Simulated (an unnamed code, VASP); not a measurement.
# Be2Ge: VASP beside the unnamed code, part 2 of 2

Wanted: the spread between two codes on one cell, functional and k mesh. The cell is generated by rule, not measured, and may not be a known phase. Of the first pair: The cell is taken from a series of runs on this material, whose earlier steps may have relaxed, scaled, displaced or heated it; both programs get it as it stands.

VASP 6.6.1 and the unnamed code.

So far: Starting point; VASP: relaxation of cell and atoms, LDA, pair 1; the unnamed code: relaxation of cell and atoms, LDA, pair 1; Comparison.

**5. VASP: relaxation of cell and atoms, LDA, pair 2**

Level of this step: LDA; plane waves and PAW (Ge_d, Be); invented cell (VASP).

The relaxed volume is the usual yardstick between codes: in a stiff, nearly cubic crystal its relative difference is about their pressure difference at one cell divided by the bulk modulus.

INCAR reads:

```
SYSTEM = Be2Ge
PREC = Accurate
ENCUT = 600
EDIFF = 1E-07
NELM = 120
ISMEAR = 0
SIGMA = 0.01
LREAL = .FALSE.
ALGO = Normal
GGA = PW92
NBANDS = 24
LORBIT = 11
LWAVE = .FALSE.
LCHARG = .FALSE.
ISIF = 3
IBRION = 2
NSW = 80
EDIFFG = -0.005
LASPH = .TRUE.
GGA_COMPAT = .FALSE.
NELMIN = 4
KPAR = 2
```

POSCAR reads:

```
Be2Ge
1.0
    4.3706645608      0.0000000000      0.0000000000
    0.0000000000      5.6951243373      0.0000000000
    0.0000000000      0.0000000000      4.3706645608
Ge Be
2 4
Direct
    0.0000000000      0.0000000000      0.0000000000
    0.5000000000      0.5000000000      0.5000000000
    0.3149295204      0.2500000000      0.1850704796
    0.8149295204      0.7500000000      0.3149295204
    0.6850704796      0.2500000000      0.8149295204
    0.1850704796      0.7500000000      0.6850704796
```

KPOINTS reads:

```
Automatic mesh
0
Gamma
6 6 6
0 0 0
```

Potentials, in the order of the species: Ge_d and Be (LDA family, release 64).

Started as:

```
> mpirun -np 2 vasp_std
```

Numbers of over 12 decimals in the logs are rounded to 6 here.

The log of the run:

```text
[banner, memory and clock lines left out]
running    2 mpi-ranks, on    1 nodes
[...]
[... a notice as in an earlier step ...]

 LDA part: xc-table for (Slater(with rela. corr.)+PW92), standard interpolation
 POSCAR, INCAR and KPOINTS ok, starting setup
[...]
entering main loop
       N       E                     dE             d eps       ncg     rms          rms(c)
DAV:   1     0.257103799128E+03    0.25710E+03   -0.19229E+04  2232   0.304E+03
DAV:   2     0.182413381193E+02   -0.23886E+03   -0.23271E+03  1984   0.692E+02
DAV:   3    -0.210451753581E+02   -0.39287E+02   -0.38929E+02  2352   0.160E+02
DAV:   4    -0.226794505339E+02   -0.16343E+01   -0.16333E+01  2288   0.373E+01
[...]
DAV:  11    -0.217016137046E+02    0.60007E-07   -0.23044E-05  2432   0.652E-02    0.574E-03
DAV:  12    -0.217016129722E+02    0.73239E-06   -0.29618E-06  2680   0.117E-02    0.284E-03
DAV:  13    -0.217016130003E+02   -0.28120E-07   -0.40112E-07  1912   0.584E-03
   1 F= -.21701613E+02 E0= -.21701561E+02  d E =-.217016E+02
[...]
N       E                     dE             d eps       ncg     rms          rms(c)
DAV:   1    -0.217017161485E+02   -0.10318E-03   -0.13132E-03  2520   0.506E-01    0.545E-02
DAV:   2    -0.217016529501E+02    0.63198E-04   -0.14453E-04  2328   0.169E-01    0.290E-02
DAV:   3    -0.217016314629E+02    0.21487E-04   -0.39034E-05  2720   0.789E-02    0.763E-03
DAV:   4    -0.217016302306E+02    0.12324E-05   -0.49591E-06  2304   0.277E-02    0.342E-03
DAV:   5    -0.217016301402E+02    0.90431E-07   -0.23022E-07  1616   0.476E-03
   2 F= -.21701630E+02 E0= -.21701578E+02  d E =-.171399E-04
 trial-energy change:   -0.000017  1 .order   -0.000010   -0.000019   -0.000000
 step:   1.0058(harm=  1.0191)  dis= 0.00001  next Energy=   -21.701630 (dE=-0.171E-04)
 reached required accuracy - stopping structural energy minimisation
```

Parts of OUTCAR (step 5):

```text
  Total       -0.0271776      0.0050906     -0.0271776      0.0000000      0.0000000      0.0000000
  in kB       -0.4000609      0.0749343     -0.4000609      0.0000000      0.0000000      0.0000000
  external PRESSURE =      -0.2417291 kB  Pullay stress =       0.0000000 kB

 POSITION                                       TOTAL-FORCE (eV/Angst)
 -----------------------------------------------------------------------------------
      0.00000      5.69736     -0.00000         0.000000     -0.000000      0.000000
      2.18540      2.84868      2.18540         0.000000     -0.000000     -0.000000
      1.37648      1.42434      0.80892        -0.000667      0.000000      0.000667
      3.56188      4.27302      1.37648        -0.000667     -0.000000     -0.000667
      2.99432      1.42434      3.56188         0.000667     -0.000000     -0.000667
      0.80892      4.27302      2.99432         0.000667      0.000000      0.000667
 -----------------------------------------------------------------------------------
    total drift:                                0.000000     -0.000000      0.000000

  FREE ENERGIE OF THE ION-ELECTRON SYSTEM (eV)
  ---------------------------------------------------
  free  energy   TOTEN  =       -21.7016301402 eV

  energy  without entropy=      -21.7015256606  energy(sigma->0) =      -21.70157790

[... 1 part as in an earlier step ...]

[... 3 further parts left out ...]
[key lines of the parts left out:]
E-fermi :   2.2544
```

The k-mesh is coarse for a metal. The run keeps the 8 symmetry operations of its start, so it cannot find a distortion of lower symmetry.

**6. The unnamed code: relaxation of cell and atoms, LDA, pair 2**

Its own start cell and the same functional (in two slightly different forms) and mesh now go to the unnamed code, which takes its cutoff from its data sets.

The two relaxations start from unlike cells of this crystal, so only their ends are compared.

input.yaml reads:

```yaml
crystal:
  lattice:
    - [4.8996017328, 0.0, 0.0]
    - [0.0, 4.8996017328, 0.0]
    - [0.0, 0.0, 4.8996017328]
  atoms:
    - { symbol: Ge, position: [0.0, 0.0, 0.0] }
    - { symbol: Ge, position: [0.5, 0.5, 0.5] }
    - { symbol: Be, position: [0.2961821557, 0.25, 0.2038178443] }
    - { symbol: Be, position: [0.7961821557, 0.75, 0.2961821557] }
    - { symbol: Be, position: [0.7038178443, 0.25, 0.7961821557] }
    - { symbol: Be, position: [0.2038178443, 0.75, 0.7038178443] }
kpoints:
  mp_grid: { grid: [6, 6, 6] }
hamiltonian:
  xc: lda
scf:
  occupations: { method: fixed }
output:
  forces: true
  stress: true
  eigenvalues: true
relax:
  adjacent_minimum: "off"
  f_tol: 0.002
  max_steps: 120
  cell: { stress_tol: 0.03 }
```

Started as:

```
> dft run input.yaml --threads 8 --pin off --max-ram 14336MiB --backend cpu --events-out ev --progress --plain --runs-dir out
```

The log of the run:

```text
[...]
Crystal: 6 atoms, lattice volume = 117.620 Å³
Basis set: ecut = 420 eV, 2325 PW (Γ)
Bands: 24, of which v1, the nominal top of the filled ones, is band 18 counted from 1 (17 counted from 0)
Symmetry: 8 space group operations
[...]
k-points: 40 of 216 (time reversal used)
[...]
cell:  # Å, volume = 108.5255 Å³
    - [4.359861, 0, 0]
    - [0, 5.709348, 0.0]
    - [0, 0.0, 4.359861]
  atoms:
    - { symbol: Ge, position: [2.802927312686177e-19, 0, -7.661949331717865e-19] }
    - { symbol: Ge, position: [0.5, 0.500000, 0.5] }
    - { symbol: Be, position: [0.314971, 0.250000, 0.185029] }
    - { symbol: Be, position: [0.814971, 0.750000, 0.314971] }
    - { symbol: Be, position: [0.685029, 0.250000, 0.814971] }
    - { symbol: Be, position: [0.185029, 0.750000, 0.685029] }
[key lines of the parts left out:]
SCF converged after 5 iterations
Free energy (F): -8778.865431 eV
Fermi energy:    4.090872 eV
P = ⅓ Tr σ = 0.0045 GPa (0.045 kbar)
```

Elapsed: 17 s, on 8 threads of Arm Neoverse V2, shared host.

**7. Differences**

The two programs side by side:

| quantity | unnamed code | VASP | difference |
| --- | --- | --- | --- |
| volume (Å³) | 108.53 | 108.84 | -0.29 % |
| edge a after relaxation, in the typed setting (Å) | 4.360 | 4.371 | -0.25 % |
| edge b after relaxation, in the typed setting (Å) | 5.709 | 5.697 | +0.21 % |

**8. Outcome**

* difference in volume (relaxation of cell and atoms, LDA, pair 1): -0.12 %
* difference in volume (relaxation of cell and atoms, LDA, pair 2): -0.29 %

The difference in volume is -0.29 % (relaxation of cell and atoms, LDA, pair 2), within the 1.2 % picked in this series as the mark of a large difference, as far as the stopping tolerances let one tell. 2 further pairs of this series are not shown here. Such differences can come from data sets, numerical settings and the points named under the comparisons, not from the functional's error against experiment.

[Lines on the potential files, build, host, timing and source positions are cut from VASP's logs without a mark.]

[Logs are printed without paths, hosts, clocks, repeated set-up lines and the standing remarks that a program may print on its own settings, such as how far it seeks lower states.]

[Hosts, paths, dates, database ids (printed as entryN), source tags and the programs' standing remarks are cut or masked in the printed files.]

[VASP runs that did not converge can be left out without a line of their own.]
